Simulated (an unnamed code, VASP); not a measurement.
## Al3GaN4 (random wurtzite alloy of AlN and GaN): VASP beside the unnamed code

One calculation is typed for both programs; each brings its own data sets. How far apart do they land? Of the first pair: The structure shown is the start of the unnamed-code relaxation below; VASP solves that cell, so the two are compared at the walk's first step.

Program: the unnamed code. Level of theory: plane waves, with VASP 6.6.1 beside it; PBE. Results are calculated unless marked as measured.

**1. The structure**

The cell holds 72 atoms: 27 Al, 36 N and 9 Ga. Cell: a = 9.394 Å, b = 9.394 Å, c = 10.066 Å, α = 90.0°, β = 90.0°, γ = 120.0°. It derives from AlN (wurtzite), repeated 3×3×2. Wurtzite AlN, 3 x 3 x 2 conventional cells, 9 of 36 Al sites given to Ga at random (x = 0.250), lattice by Vegard's rule (a = 3.131 A, c = 5.033 A); (so at first; earlier steps may have moved the atoms), displaced by a Gaussian of 0.02 A.

Coordinates:

```
Al N Ga
1.0
     9.39390    0.00000    0.00000
    -4.69695    8.13536    0.00000
     0.00000    0.00000   10.06560
Al N Ga
27 36 9
Direct
  0.00177 0.00211 0.00107
  0.11106 0.22217 0.24810
  0.11061 0.22397 0.74721
  0.99933 0.33640 0.00045
  0.10870 0.55463 0.24849
  0.10678 0.55210 0.74992
  0.99625 0.66496 0.99732
  0.10929 0.88932 0.25384
  0.99395 0.66389 0.50260
  0.11452 0.89011 0.74907
  0.33724 0.00106 0.00056
  0.44670 0.22710 0.24816
  0.33366 0.99805 0.50208
  0.44529 0.22201 0.74903
  0.33675 0.33259 0.99939
  0.44396 0.55230 0.24907
  0.45071 0.55959 0.75190
  0.32953 0.66641 0.99885
  0.44163 0.88614 0.25007
  0.33230 0.66556 0.50027
  0.66788 0.00382 0.50265
  0.78247 0.22056 0.75355
  0.66572 0.33303 0.99823
  0.77485 0.55347 0.24913
  0.66503 0.33263 0.49679
  0.77554 0.55487 0.74886
  0.66676 0.66087 0.50289
  0.11097 0.22512 0.06003
  0.99674 0.00159 0.30848
  0.10949 0.22446 0.56005
  0.00301 0.00474 0.80868
  0.10474 0.55226 0.05984
  0.99880 0.33456 0.31039
  0.11027 0.55478 0.56078
  0.99953 0.33498 0.80892
  0.11083 0.88758 0.05792
  0.99677 0.66457 0.30897
  0.11147 0.88866 0.56185
  0.00173 0.67035 0.80674
  0.44716 0.22273 0.05904
  0.33065 0.99881 0.31148
  0.44485 0.21933 0.55773
  0.33175 0.00002 0.81171
  0.44572 0.55828 0.06103
  0.33443 0.33685 0.31262
  0.44983 0.56222 0.55929
  0.33566 0.33572 0.80658
  0.44431 0.88882 0.06460
  0.33175 0.66652 0.30912
  0.44087 0.88822 0.56119
  0.33699 0.66972 0.80886
  0.78071 0.22518 0.05644
  0.66832 0.99812 0.31151
  0.77526 0.22585 0.56226
  0.66853 0.00353 0.80984
  0.77681 0.55571 0.06199
  0.66770 0.33260 0.30835
  0.77951 0.55821 0.56048
  0.66475 0.33154 0.81112
  0.78174 0.89619 0.05941
  0.66816 0.66564 0.30942
  0.78008 0.88809 0.55586
  0.66419 0.66567 0.80969
  0.00145 0.00162 0.49911
  0.00176 0.33778 0.49642
  0.33649 0.33562 0.50218
  0.44652 0.89165 0.74880
  0.67043 0.00345 0.00181
  0.77937 0.22242 0.24832
  0.66552 0.66649 0.00160
  0.77631 0.88644 0.24941
  0.77718 0.88966 0.74873
```

**2. The unnamed code: relaxation, PBE**

The unnamed code runs on its default PAW (the set named soft_2) files.

The two programs are compared at the cell with which this relaxation starts, whose forces are those of its first step.

Contents of input.yaml:

```yaml
crystal:
  lattice:
    - [9.3939, 0.0, 0.0]
    - [-4.69695, 8.13536, 0.0]
    - [0.0, 0.0, 10.0656]
  atoms:
    - { symbol: Al, position: [0.00177, 0.00212, 0.00107] }
    - { symbol: "N", position: [0.11097, 0.22512, 0.06003] }
    - { symbol: Al, position: [0.11106, 0.22216, 0.2481] }
    - { symbol: "N", position: [0.99674, 0.00159, 0.30848] }
    - { symbol: Ga, position: [0.00145, 0.00162, 0.49911] }
    - { symbol: "N", position: [0.10948, 0.22446, 0.56005] }
    - { symbol: Al, position: [0.11061, 0.22397, 0.74721] }
    - { symbol: "N", position: [0.00301, 0.00475, 0.80868] }
    - { symbol: Al, position: [0.99934, 0.3364, 0.00045] }
    - { symbol: "N", position: [0.10474, 0.55226, 0.05984] }
    - { symbol: Al, position: [0.10871, 0.55463, 0.24849] }
    - { symbol: "N", position: [0.9988, 0.33457, 0.31039] }
    - { symbol: Ga, position: [0.00176, 0.33779, 0.49642] }
    - { symbol: "N", position: [0.11027, 0.55477, 0.56078] }
    - { symbol: Al, position: [0.10678, 0.5521, 0.74992] }
    - { symbol: "N", position: [0.99953, 0.33498, 0.80892] }
    - { symbol: Al, position: [0.99625, 0.66496, 0.99732] }
    - { symbol: "N", position: [0.11083, 0.88758, 0.05792] }
    - { symbol: Al, position: [0.10929, 0.88932, 0.25384] }
    - { symbol: "N", position: [0.99677, 0.66457, 0.30897] }
    - { symbol: Al, position: [0.99395, 0.66389, 0.5026] }
    - { symbol: "N", position: [0.11147, 0.88867, 0.56185] }
    - { symbol: Al, position: [0.11453, 0.89012, 0.74907] }
    - { symbol: "N", position: [0.00174, 0.67035, 0.80674] }
    - { symbol: Al, position: [0.33724, 0.00106, 0.00056] }
    - { symbol: "N", position: [0.44716, 0.22273, 0.05904] }
    - { symbol: Al, position: [0.4467, 0.22709, 0.24816] }
    - { symbol: "N", position: [0.33065, 0.99881, 0.31148] }
    - { symbol: Al, position: [0.33366, 0.99805, 0.50208] }
    - { symbol: "N", position: [0.44485, 0.21933, 0.55773] }
    - { symbol: Al, position: [0.4453, 0.22201, 0.74903] }
    - { symbol: "N", position: [0.33175, 2.0e-05, 0.81171] }
    - { symbol: Al, position: [0.33675, 0.33258, 0.99939] }
    - { symbol: "N", position: [0.44572, 0.55828, 0.06103] }
    - { symbol: Al, position: [0.44396, 0.5523, 0.24907] }
    - { symbol: "N", position: [0.33443, 0.33685, 0.31262] }
    - { symbol: Ga, position: [0.33649, 0.33562, 0.50218] }
    - { symbol: "N", position: [0.44983, 0.56222, 0.55929] }
    - { symbol: Al, position: [0.45071, 0.5596, 0.7519] }
    - { symbol: "N", position: [0.33566, 0.33572, 0.80658] }
    - { symbol: Al, position: [0.32953, 0.66641, 0.99885] }
    - { symbol: "N", position: [0.4443, 0.88882, 0.0646] }
    - { symbol: Al, position: [0.44163, 0.88614, 0.25007] }
    - { symbol: "N", position: [0.33175, 0.66652, 0.30912] }
    - { symbol: Al, position: [0.3323, 0.66556, 0.50027] }
    - { symbol: "N", position: [0.44087, 0.88822, 0.56119] }
    - { symbol: Ga, position: [0.44652, 0.89165, 0.7488] }
    - { symbol: "N", position: [0.33699, 0.66972, 0.80886] }
    - { symbol: Ga, position: [0.67043, 0.00345, 0.00181] }
    - { symbol: "N", position: [0.78071, 0.22518, 0.05644] }
    - { symbol: Ga, position: [0.77937, 0.22243, 0.24832] }
    - { symbol: "N", position: [0.66832, 0.99813, 0.31151] }
    - { symbol: Al, position: [0.66787, 0.00382, 0.50265] }
    - { symbol: "N", position: [0.77526, 0.22585, 0.56226] }
    - { symbol: Al, position: [0.78247, 0.22055, 0.75355] }
    - { symbol: "N", position: [0.66853, 0.00353, 0.80984] }
    - { symbol: Al, position: [0.66572, 0.33303, 0.99823] }
    - { symbol: "N", position: [0.77681, 0.55571, 0.06199] }
    - { symbol: Al, position: [0.77485, 0.55347, 0.24913] }
    - { symbol: "N", position: [0.6677, 0.3326, 0.30835] }
    - { symbol: Al, position: [0.66503, 0.33263, 0.49679] }
    - { symbol: "N", position: [0.77952, 0.55821, 0.56048] }
    - { symbol: Al, position: [0.77553, 0.55487, 0.74886] }
    - { symbol: "N", position: [0.66475, 0.33154, 0.81112] }
    - { symbol: Ga, position: [0.66552, 0.66649, 0.0016] }
    - { symbol: "N", position: [0.78174, 0.89619, 0.05941] }
    - { symbol: Ga, position: [0.77631, 0.88644, 0.24941] }
    - { symbol: "N", position: [0.66816, 0.66564, 0.30942] }
    - { symbol: Al, position: [0.66676, 0.66087, 0.50289] }
    - { symbol: "N", position: [0.78008, 0.88808, 0.55586] }
    - { symbol: Ga, position: [0.77718, 0.88966, 0.74873] }
    - { symbol: "N", position: [0.66419, 0.66568, 0.80969] }
kpoints:
  mp_grid: { grid: [1, 1, 1] }
hamiltonian:
  xc: pbe
scf:
  occupations: { method: fixed }
output:
  forces: true
relax:
  f_tol: 0.05
  max_steps: 150
  cell: {}
```

Launch:

```bash
> dft run input.yaml --threads 4 --pin off --max-ram 8192MiB --backend cpu --events-out ev --progress --plain --runs-dir out
```

Numbers of over 12 decimals in the logs are rounded to 6 here.

Log:

```text
Engine: dft, aarch64-unknown-linux-gnu
Pseudopotentials: kind: paw
Pseudopotential: Al, paw, valence charge 3, recommended cutoff 420 eV (normal), Al.paw
Pseudopotential: N, paw, valence charge 5, recommended cutoff 420 eV (normal), N.paw
Pseudopotential: Ga, paw, valence charge 13, recommended cutoff 420 eV (normal), Ga.paw
Functional definition: PBE
  parameter kappa = 0.804
  parameter beta = 0.066725
  exchange = pbe_x(kappa = kappa, mu = beta*pi^2/3)
  correlation = pbe_c(beta = beta)
Crystal: 72 atoms, lattice volume = 769.241 Å³
Basis set: ecut = 420 eV, 14937 PW (Γ), exchange–correlation on 128×128×144 points (8 copies of the dense FFT grid, shifted against one another)
Bands: 261, of which v1, the nominal top of the filled ones, is band 189 counted from 1 (188 counted from 0)
Symmetry: 1 space group operations
Space group: P1 (ITA 1), of the structure as read, at distance tolerance 9.2e-5 Å
k-points: 1
Non-local potential: Al, projectors of the file, l = 0: 2, l = 1: 2, l = 2: 1
Non-local potential: N, projectors of the file, l = 0: 2, l = 1: 2, l = 2: 1
Non-local potential: Ga, projectors of the file, l = 0: 2, l = 1: 2, l = 2: 3, l = 3: 1
PAW form: soft (Blöchl's): semilocal exchange-correlation on the pseudo side does not see the compensation charge
PAW one-centre angular grid: Al, 110 points (default); XC on 64 Gauss nodes
PAW one-centre angular grid: N, 110 points (default); XC on 64 Gauss nodes
PAW one-centre angular grid: Ga, 590 points (default); XC on 64 Gauss nodes
Initial density: superposition of atomic densities (neutral atoms: chi_scale 0, normalization atom), corrected by the library's trained network
Initial wavefunctions: pseudopotential atomic-orbital guess
Functional: x = pbe(κ = 0.804, μ = 0.219515), c = pbe(β = 0.066725)
SCF iter   1: F=—  HF=-62460.397203 eV  |F-HF|=—  |Δ(HF+E_count)|=         —  Δρ=4.29e-3  dr2=1.54e-1  ethr=1.77e-3  ⟨swp⟩=5.0  Hψ=877  notcnv=0  defer=68
preconditioner: auto → Resta (q_TF=auto, 2.424 Å⁻¹)  ε∞=4.1  [insulator: Δε(μ)=3.512 eV  Ē_g=14.750 eV  n_scr=198 (ndim 8)  ℏωp=26.0 eV  f_vac=0.000  ε∞_Penn≈4.1]
SCF iter   2: F=—  HF=-62460.362261 eV  |F-HF|=—  |Δ(HF+E_count)|=   3.49e-2  Δρ=1.73e-3  dr2=1.67e-2  ethr=4.07e-5  ⟨swp⟩=3.0  Hψ=373  notcnv=0  defer=70
SCF iter   3: F=—  HF=-62460.362611 eV  |F-HF|=—  |Δ(HF+E_count)|=   3.50e-4  Δρ=8.06e-4  dr2=4.31e-3  ethr=4.41e-6  ⟨swp⟩=2.0  Hψ=301  notcnv=0  defer=53
automatic band count: iteration 3 solves 244 bands in place of 261: the levels show a gap, and the empty bands left out lie too high to hold charge; the band table lists the bands solved (type scf.n_extra_bands for more)
SCF iter   4: F=—  HF=-62460.363246 eV  |F-HF|=—  |Δ(HF+E_count)|=   6.35e-4  Δρ=1.95e-4  dr2=2.50e-4  ethr=1.14e-6  ⟨swp⟩=2.0  Hψ=350  notcnv=0  defer=53
SCF iter   5: F=—  HF=-62460.363195 eV  |F-HF|=—  |Δ(HF+E_count)|=   5.10e-5  Δρ=8.16e-5  dr2=3.73e-5  ethr=6.61e-8  ⟨swp⟩=2.0  Hψ=382  notcnv=0  defer=51
SCF iter   6: F=—  HF=-62460.361020 eV  |F-HF|=—  |Δ(HF+E_count)|=   2.18e-3  Δρ=2.48e-5  dr2=4.29e-6  ethr=9.86e-9  ⟨swp⟩=2.0  Hψ=433  notcnv=0  defer=52
SCF iter   7: F=—  HF=-62460.361021 eV  |F-HF|=—  |Δ(HF+E_count)|=   1.18e-6  Δρ=8.79e-6  dr2=5.25e-7  ethr=1.13e-9  ⟨swp⟩=2.0  Hψ=382  notcnv=0  defer=52
SCF iter   8: F=-62460.361021 eV  HF=-62460.361021 eV  |F-HF|=6.98e-9  |Δ(HF+E_count)|=   1.82e-7  Δρ=2.01e-6  dr2=3.22e-8  ethr=2.65e-11  ⟨swp⟩=4.0  Hψ=734  notcnv=0
SCF 1 converged in 8 iterations: F = -62460.361021 eV  dr2 = 3.22e-8
  greatest PAW one-centre occupation: 0.996 electrons in one spin orbital (limit 2), on the Ga atom at site 12 (counted from 0), in its partial waves of l = 2
relax step   1: F+E_penalty+E_count = -62460.36102106 eV  Δ(F+E_penalty+E_count) = +0.000e0 eV  max|allowed force component| = 1.577e0 eV/Å  Δτ_max = 0.0000 Å  P = +4.944 GPa  Ω = 769.241 Å³  (8 SCF iters, dr2 threshold 1.00e-7 eV, accepted)
Crystal: 72 atoms, lattice volume = 778.974 Å³
Basis set: ecut = 420 eV, 15207 PW (Γ), exchange–correlation on 128×128×144 points (8 copies of the dense FFT grid, shifted against one another)
Initial density: handed on by an earlier stage of this run
Initial wavefunctions: those handed on with the density
iter 1 solved again at ethr=9.38e-5 eV; its pass at ethr=3.10e-3 eV (dr2=3.54e-1 eV) is discarded
SCF iter   1: F=—  HF=-62461.681690 eV  |F-HF|=—  |Δ(HF+E_count)|=         —  Δρ=6.79e-3  dr2=3.59e-1  ethr=9.38e-5  ⟨swp⟩=2.0  Hψ=786  notcnv=0  defer=52
automatic band count: iteration 1 solves 244 bands in place of 261: the levels show a gap, and the empty bands left out lie too high to hold charge; the band table lists the bands solved (type scf.n_extra_bands for more)
preconditioner: auto → Resta (q_TF=auto, 2.419 Å⁻¹)  ε∞=4.5  [insulator: Δε(μ)=3.366 eV  Ē_g=13.888 eV  n_scr=198 (ndim 8)  ℏωp=25.9 eV  f_vac=0.000  ε∞_Penn≈4.5]
[...]
atom  32  N     -0.00040434     0.00037959     0.00013781
  atom  33  Al     0.00035210    -0.00009728    -0.00020169
  atom  34  N     -0.00074082    -0.00049141     0.00090129
  atom  35  Al     0.00031919     0.00043090    -0.00115915
  atom  36  N      0.00045047     0.00029244     0.00033229
  atom  37  Ga    -0.00111583    -0.00076965    -0.00034420
  atom  38  N     -0.00018579     0.00040021    -0.00007016
  atom  39  Al    -0.00038095    -0.00005579    -0.00032277
  atom  40  N      0.00015062     0.00004674     0.00046272
  atom  41  Al     0.00031008     0.00032134    -0.00064157
  atom  42  N     -0.00053841    -0.00001339     0.00068116
  atom  43  Al     0.00032598    -0.00002510    -0.00081508
  atom  44  N     -0.00018669     0.00064627     0.00039652
  atom  45  Al    -0.00020953    -0.00107642    -0.00050092
  atom  46  N     -0.00064050    -0.00004548    -0.00052963
  atom  47  Ga     0.00011051    -0.00022545     0.00057382
  atom  48  N     -0.00001646    -0.00036472     0.00047679
  atom  49  Ga    -0.00036447    -0.00149262     0.00132868
  atom  50  N      0.00027868     0.00106579    -0.00007943
  atom  51  Ga     0.00031124    -0.00031605     0.00044036
  atom  52  N     -0.00048035    -0.00033581     0.00091144
  atom  53  Al     0.00068705     0.00053974    -0.00135553
  atom  54  N     -0.00077155     0.00015982     0.00038302
  atom  55  Al     0.00007269    -0.00081671    -0.00033807
[...]
atom  65  Ga    -0.00044380     0.00025916    -0.00019402
  atom  66  N      0.00110231     0.00055111    -0.00002864
  atom  67  Ga    -0.00115979    -0.00021593    -0.00070014
  atom  68  N      0.00002908    -0.00049060     0.00103612
  atom  69  Al     0.00029970    -0.00036921    -0.00055683
  atom  70  N     -0.00046967    -0.00043138    -0.00034716
  atom  71  Ga    -0.00023433     0.00010525     0.00097002
  atom  72  N      0.00014747    -0.00049573     0.00043721
  max |Σ_I F_I| component: 5.76e-5 eV/Å
--- Stress (GPa, compression-positive) ---
       -0.004213      -0.000895       0.000570
       -0.000891      -0.003625       0.000464
        0.000570       0.000459      -0.005371
  P = ⅓ Tr σ = -0.0044 GPa (-0.044 kbar)
--- Relaxed structure (5 steps of the walk, 5 accepted, 2 SCFs on fresh bases) ---
  F+E_penalty+E_count = -62462.01507481 eV   max|allowed force component| = 1.493e-3 eV/Å   (the final SCF, on the basis selected at the relaxed cell)
  cell:  # Å, volume = 786.2821 Å³
    - [9.479244, -0.000910955, 7.669303113791048e-5]
    - [-4.740411, 8.209484, -0.000483472]
    - [8.217687799761033e-5, -0.000550738, 10.104456]
  atoms:
    - { symbol: Al, position: [0.00276764, 0.00117519, 0.00041944] }
    - { symbol: N, position: [0.111312, 0.223159, 0.056665] }
    - { symbol: Al, position: [0.112899, 0.223853, 0.246509] }
    - { symbol: N, position: [1.006940, 0.00420638, 0.304467] }
    - { symbol: Ga, position: [0.00190935, 0.00031387, 0.499190] }
    - { symbol: N, position: [0.111690, 0.223063, 0.566604] }
    - { symbol: Al, position: [0.112453, 0.223870, 0.754629] }
    - { symbol: N, position: [0.00554527, 0.002553, 0.811351] }
    - { symbol: Al, position: [1.001541, 0.335678, -0.000505783] }
    - { symbol: N, position: [0.110933, 0.556361, 0.059324] }
    - { symbol: Al, position: [0.112171, 0.557810, 0.249548] }
    - { symbol: N, position: [1.006211, 0.336831, 0.305356] }
    - { symbol: Ga, position: [0.000407939, 0.335330, 0.500708] }
    - { symbol: N, position: [0.114441, 0.562293, 0.562234] }
    - { symbol: Al, position: [0.110858, 0.556248, 0.752131] }
    - { symbol: N, position: [1.000058, 0.334680, 0.809430] }
    - { symbol: Al, position: [1.000504, 0.667002, 1.001050] }
    - { symbol: N, position: [0.111117, 0.888671, 0.059537] }
    - { symbol: Al, position: [0.112363, 0.888711, 0.249463] }
    - { symbol: N, position: [1.000558, 0.667467, 0.310051] }
    - { symbol: Al, position: [1.000662, 0.667499, 0.501074] }
    - { symbol: N, position: [0.114509, 0.886644, 0.562106] }
    - { symbol: Al, position: [0.111678, 0.889030, 0.752103] }
    - { symbol: N, position: [-0.000351866, 0.667055, 0.810389] }
    - { symbol: Al, position: [0.332679, 0.000550445, 0.00206816] }
    - { symbol: N, position: [0.445275, 0.223104, 0.059093] }
    - { symbol: Al, position: [0.444322, 0.222608, 0.249684] }
    - { symbol: N, position: [0.332925, 1.001220, 0.308995] }
    - { symbol: Al, position: [0.333419, 1.000500, 0.499608] }
    - { symbol: N, position: [0.446674, 0.219502, 0.562332] }
    - { symbol: Al, position: [0.444549, 0.223325, 0.752296] }
    - { symbol: N, position: [0.331001, 0.00325235, 0.812710] }
    - { symbol: Al, position: [0.333650, 0.333734, 1.000933] }
    - { symbol: N, position: [0.439024, 0.553514, 0.061474] }
    - { symbol: Al, position: [0.443409, 0.555635, 0.250604] }
    - { symbol: N, position: [0.332938, 0.333266, 0.303516] }
    - { symbol: Ga, position: [0.334722, 0.334176, 0.499731] }
    - { symbol: N, position: [0.446333, 0.561373, 0.560933] }
    - { symbol: Al, position: [0.442668, 0.554381, 0.750546] }
    - { symbol: N, position: [0.334598, 0.334612, 0.810727] }
    - { symbol: Al, position: [0.331845, 0.666412, 1.001981] }
    - { symbol: N, position: [0.438516, 0.886411, 0.062201] }
    - { symbol: Al, position: [0.442067, 0.888366, 0.252068] }
    - { symbol: N, position: [0.332622, 0.666462, 0.309290] }
    - { symbol: Al, position: [0.333167, 0.667564, 0.499441] }
    - { symbol: N, position: [0.443452, 0.889033, 0.552577] }
    - { symbol: Ga, position: [0.441623, 0.888372, 0.748086] }
    - { symbol: N, position: [0.330948, 0.662059, 0.812358] }
    - { symbol: Ga, position: [0.665093, 0.000752239, -0.00108024] }
[...]
- { symbol: Ga, position: [0.777278, 0.224372, 0.249188] }
[...]
- { symbol: Al, position: [0.665461, 0.00112227, 0.500132] }
[...]
- { symbol: Al, position: [0.779005, 0.225757, 0.750493] }
[...]
- { symbol: Al, position: [0.666493, 0.334826, 0.999388] }
    - { symbol: N, position: [0.780894, 0.553040, 0.062417] }
    - { symbol: Al, position: [0.778044, 0.555549, 0.252155] }
    - { symbol: N, position: [0.663128, 0.336278, 0.312630] }
    - { symbol: Al, position: [0.666262, 0.333998, 0.502002] }
    - { symbol: N, position: [0.778733, 0.556283, 0.559118] }
    - { symbol: Al, position: [0.778895, 0.555120, 0.749431] }
    - { symbol: N, position: [0.666940, 0.334762, 0.809211] }
    - { symbol: Ga, position: [0.665975, 0.664438, -0.000737533] }
    - { symbol: N, position: [0.782772, 0.891493, 0.056489] }
    - { symbol: Ga, position: [0.777226, 0.888048, 0.250425] }
    - { symbol: N, position: [0.663201, 0.660616, 0.311058] }
    - { symbol: Al, position: [0.665936, 0.665383, 0.500520] }
    - { symbol: N, position: [0.773241, 0.886990, 0.553145] }
    - { symbol: Ga, position: [0.779601, 0.889435, 0.747811] }
    - { symbol: N, position: [0.664050, 0.661047, 0.804554] }
```

Wall time 32 s (4 threads of Arm Neoverse V1, shared host); peak memory 0.91 GiB.

(Part 1 of 2 ends here.)

[Lines on the potential files, build, host, timing and source positions are cut from VASP's logs without a mark.]

[Logs are printed without paths, hosts, clocks, repeated set-up lines and the standing remarks that a program may print on its own settings, such as how far it seeks lower states.]

[Hosts, paths, dates, database ids (printed as entryN), source tags and the programs' standing remarks are cut or masked in the printed files.]

[VASP runs that did not converge can be left out without a line of their own.]
